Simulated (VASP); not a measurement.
**Ga2BiAs (ordered alloy on zincblende lattice), PBEsol single-point calculation: VASP's output and the unnamed code's**

POSCAR

```
As Bi Ga
 1.0000000000000000
     2.1277348027570038    1.2284482611358918    6.9577156661703565
    -2.1277348027570038    1.2284482611358918    6.9577156661703565
     0.0000000000000000   -2.4568965222717827    6.9577156661703565
 As  Bi  Ga
   1   1   2
Cartesian
  0.0000000000000000 -0.0000000000000000 -0.0091946894377544
 -0.0000000000000000  0.0000000000000007 10.4530747351275171
 -0.0000000000000001  0.0000000000000005 13.2014569271245410
  0.0000000000000000  0.0000000000000001  2.4460967753245368
```

VASP ran with the recommended PBE PAW datasets (46 valence electrons in the cell).

From OUTCAR

```
k-points           NKPTS =     65   k-points in BZ     NKDIM =     65   number of bands    NBANDS=     31

   NELECT =      46.0000    total number of electrons

   dimension x,y,z NGX =    56 NGY =   56 NGZ =   56
   dimension x,y,z NGXF=   112 NGYF=  112 NGZF=  112

  energy-cutoff  :      520.00
  volume of cell :      109.12
      direct lattice vectors                 reciprocal lattice vectors
     2.127734803  1.228448261  6.957715666     0.234991691  0.135672516  0.047908444
    -2.127734803  1.228448261  6.957715666    -0.234991691  0.135672516  0.047908444
     0.000000000 -2.456896522  6.957715666     0.000000000 -0.271345032  0.047908444

 k-points in reciprocal lattice and weights: KPOINTS created by Atomic Simulation Env
   0.00000000  0.00000000  0.00000000       0.002
   0.12500000  0.00000000 -0.00000000       0.012
   0.25000000  0.00000000 -0.00000000       0.012
   0.37500000  0.00000000 -0.00000000       0.012
   0.50000000  0.00000000 -0.00000000       0.006
   0.12500000  0.12500000 -0.00000000       0.012
   0.25000000  0.12500000 -0.00000000       0.023
   0.37500000  0.12500000 -0.00000000       0.023
   ...

 E-fermi :   4.3557

 k-point     1 :       0.0000    0.0000    0.0000
  band No.  band energies     occupation
      1     -18.0895      2.00000
      2     -18.0895      2.00000
      3     -18.0888      2.00000
      4     -18.0435      2.00000
      5     -18.0435      2.00000
      6     -11.0008      2.00000
      7     -10.9630      2.00000
      8     -10.9630      2.00000
      9     -10.9233      2.00000
     10     -10.9233      2.00000
     11     -10.6620      2.00000
     12     -10.6133      2.00000
     13     -10.6133      2.00000
     14     -10.5710      2.00000
     15     -10.5710      2.00000
     16      -8.2923      2.00000
     17      -6.8699      2.00000
     18      -2.3216      2.00000
     19       2.6634      2.00000
     20       2.6634      2.00000
     21       3.0116      2.00000
     22       4.0140      2.00000
     23       4.5950      0.00001
     24       4.6144      0.00000
     25       4.6144      0.00000
     26       7.2390      0.00000
     27       7.2390      0.00000
     28       7.4543      0.00000
     29       8.3077      0.00000
     30       8.3077      0.00000
     31       9.8686      0.00000

 k-point     2 :       0.1250    0.0000   -0.0000
  band No.  band energies     occupation
      1     -18.0908      2.00000
      2     -18.0876      2.00000
      3     -18.0865      2.00000
      4     -18.0442      2.00000
      5     -18.0421      2.00000
      6     -11.0012      2.00000
      7     -10.9654      2.00000
      8     -10.9606      2.00000
      9     -10.9242      2.00000
     10     -10.9228      2.00000
     11     -10.6613      2.00000
     12     -10.6192      2.00000
     13     -10.6111      2.00000
     14     -10.5728      2.00000
     15     -10.5717      2.00000
     16      -8.1518      2.00000
     17      -6.7803      2.00000
     18      -2.2606      2.00000
     19       1.3238      2.00000
     20       2.4269      2.00000
     21       2.4724      2.00000
     22       3.7195      2.00000
     23       4.1880      1.99954
     24       4.7462      0.00000
     25       5.8495      0.00000
     26       7.0323      0.00000
     27       7.7847      0.00000
     28       7.7905      0.00000
     29       8.3107      0.00000
     30       8.8038      0.00000
     31      10.7111      0.00000

 k-point     3 :       0.2500    0.0000   -0.0000
  band No.  band energies     occupation
      1     -18.0938      2.00000
      2     -18.0837      2.00000
      3     -18.0815      2.00000
      4     -18.0455      2.00000
      5     -18.0381      2.00000
      6     -11.0052      2.00000
      7     -10.9681      2.00000
      8     -10.9555      2.00000
      9     -10.9263      2.00000
     10     -10.9211      2.00000
     11     -10.6639      2.00000
     12     -10.6286      2.00000
     13     -10.6058      2.00000
     14     -10.5767      2.00000
     15     -10.5735      2.00000
     16      -7.7552      2.00000
     17      -6.5607      2.00000
     18      -2.1993      2.00000
     19      -0.0138      2.00000
     20       0.9530      2.00000
     21       2.0897      2.00000
     22       2.9137      2.00000
     23       3.4822      2.00000
     24       5.4533      0.00000
     25       6.3041      0.00000
     26       6.9719      0.00000
     27       8.4299      0.00000
     28       8.8447      0.00000
     29       9.3981      0.00000
     30       9.8801      0.00000
     31      10.4699      0.00000

 ...

  Total       -0.3555670     -0.3555670     -0.0716108      0.0000000     -0.0000000      0.0000000
  in kB       -5.2208324     -5.2208324     -1.0514693      0.0000000     -0.0000000      0.0000000
  external PRESSURE =      -3.8310447 kB  Pullay stress =       0.0000000 kB

 POSITION                                       TOTAL-FORCE (eV/Angst)
 -----------------------------------------------------------------------------------
      0.00000      0.00000     20.86395         0.000000      0.000000      0.023787
      0.00000      0.00000     10.45307         0.000000      0.000000      0.030357
      0.00000      0.00000     13.20146         0.000000     -0.000000     -0.049752
      0.00000      0.00000      2.44610         0.000000     -0.000000     -0.004393
 -----------------------------------------------------------------------------------
    total drift:                                0.000000     -0.000000      0.000017

  FREE ENERGIE OF THE ION-ELECTRON SYSTEM (eV)
  ---------------------------------------------------
  free  energy   TOTEN  =       -16.3696371326 eV

  energy  without entropy=      -16.3686457598  energy(sigma->0) =      -16.36914145
```

Each program uses its own PAW datasets. VASP's cell holds 46 valence electrons and the unnamed code's 56. The unnamed code's stress includes a Pulay correction; VASP's doesn't.

What does the unnamed code give for the same cell and level of theory?

gap between bands v and c -0.35 eV (bands overlap: a metal); least direct gap 0.00 eV; pressure -0.4 GPa; largest force 0.04 eV/Å.

The unnamed code printed

```
SCF 1 converged in 7 iterations: F = -24541.682894 eV  dr2 = 1.78e-8
  greatest PAW one-centre occupation: 0.999 electrons in one spin orbital (limit 2), on the As atom at site 0 (counted from 0), in its partial waves of l = 2
NSCF: frozen V_eff on 9 k-points
SCF converged after 7 iterations
Free energy (F): -24541.682894 eV
Harris-Foulkes:  -24541.682894 eV  (|F-HF|=6.88e-9)
Internal energy: -24541.681902 eV  (E = F + TS)
E sigma→0 (E₀):  -24541.682398 eV
Entropy (-TS):   -0.000992 eV (-0.248 meV/atom)
Fermi energy:    7.925770 eV
--- Per-component energies (eV) ---
  E_band       = -529.302529
  E_kinetic    = 637.384210
  E_local      = -7917.875771  (includes V_loc(G=0)·N_el)
  E_nonlocal   = 742.357366
  E_hartree    = 3611.490636
  E_xc         = -364.531774
  E_vxc        = -337.788080  (∫ρ·V_xc dr)
  E_paw        = -16200.511236  (= ΣΔE_a)
  E_vpaw       = -876.361131  (= ΣTr[D̂ρ^β])
  E_aug_tail   = -0.000702  (compensation charges beyond the density's cutoff)
  E_ewald      = -5052.776767
  E_core_change = 2.782137  (= ΣΔE_core)
  E_smearing   = -0.000992  (= −TS)
  E_closure    = -0.000000  (closes the sum)
  Σ components = -24541.682894   (vs F -24541.682894, Δ=0.00e0)
--- Forces (eV/Å), atoms counted from 1 ---
  atom   1  As    -0.00000000    -0.00000000     0.02796274
  atom   2  Bi    -0.00000000    -0.00000000     0.02939451
  atom   3  Ga     0.00000000     0.00000000    -0.04322669
  atom   4  Ga     0.00000000     0.00000000    -0.01413129
  max |Σ_I F_I| component: 7.25e-7 eV/Å
--- Stress (GPa, compression-positive) ---
       -0.551415       0.000000       0.000000
        0.000000      -0.551415      -0.000000
        0.000000      -0.000000      -0.141622
  P = ⅓ Tr σ = -0.4148 GPa (-4.148 kbar)
--- Band table (eV; the first three rows and the last of 65) ---
  k-point 0: bands = ["-27.9200", "-27.9200", "-27.9059", "-27.9022", "-27.9022", "-14.5420", "-14.5416", "-14.5416", "-14.4947", "-14.4947", "-7.4473", "-7.4100", "-7.4100", "-7.3707", "-7.3707", "-7.1036", "-7.0546", "-7.0546", "-7.0130", "-7.0130", "-4.7185", "-3.2971", "1.2522", "6.2329", "6.2329", "6.5764", "7.5826", "8.1711", "8.1845", "8.1845", "10.8110", "10.8110", "11.0229"]
  k-point 1: bands = ["-27.9200", "-27.9199", "-27.9059", "-27.9023", "-27.9022", "-14.5430", "-14.5398", "-14.5396", "-14.4953", "-14.4932", "-7.4478", "-7.4123", "-7.4076", "-7.3716", "-7.3702", "-7.1028", "-7.0605", "-7.0524", "-7.0148", "-7.0138", "-4.5783", "-3.2073", "1.3132", "4.8932", "5.9987", "6.0421", "7.2883", "7.7582", "8.3121", "9.4233", "10.6030", "11.3564", "11.3605"]
  k-point 2: bands = ["-27.9200", "-27.9197", "-27.9057", "-27.9023", "-27.9023", "-14.5460", "-14.5360", "-14.5347", "-14.4965", "-14.4891", "-7.4520", "-7.4148", "-7.4024", "-7.3738", "-7.3686", "-7.1052", "-7.0701", "-7.0473", "-7.0187", "-7.0155", "-4.1827", "-2.9873", "1.3744", "3.5579", "4.5238", "5.6601", "6.4839", "7.0524", "9.0214", "9.8744", "10.5414", "11.9985", "12.4153"]
  k-point 64: bands = ["-27.9200", "-27.9200", "-27.9059", "-27.9022", "-27.9022", "-14.5419", "-14.5416", "-14.5416", "-14.4947", "-14.4947", "-7.4468", "-7.4098", "-7.4098", "-7.3704", "-7.3704", "-7.1064", "-7.0550", "-7.0550", "-7.0130", "-7.0130", "-4.2042", "-4.0803", "3.1959", "3.5597", "6.3363", "6.3363", "7.5842", "7.8304", "7.8304", "9.0858", "11.4433", "11.4433", "11.9936"]
```

The PBEsol single point behind this (4 atoms in its input) took 7.9 min (wall time) on one MPI rank of Intel Xeon Platinum 8488C. Command: `mpirun -np 1 vasp_std`. The host was shared, so the time is rough.
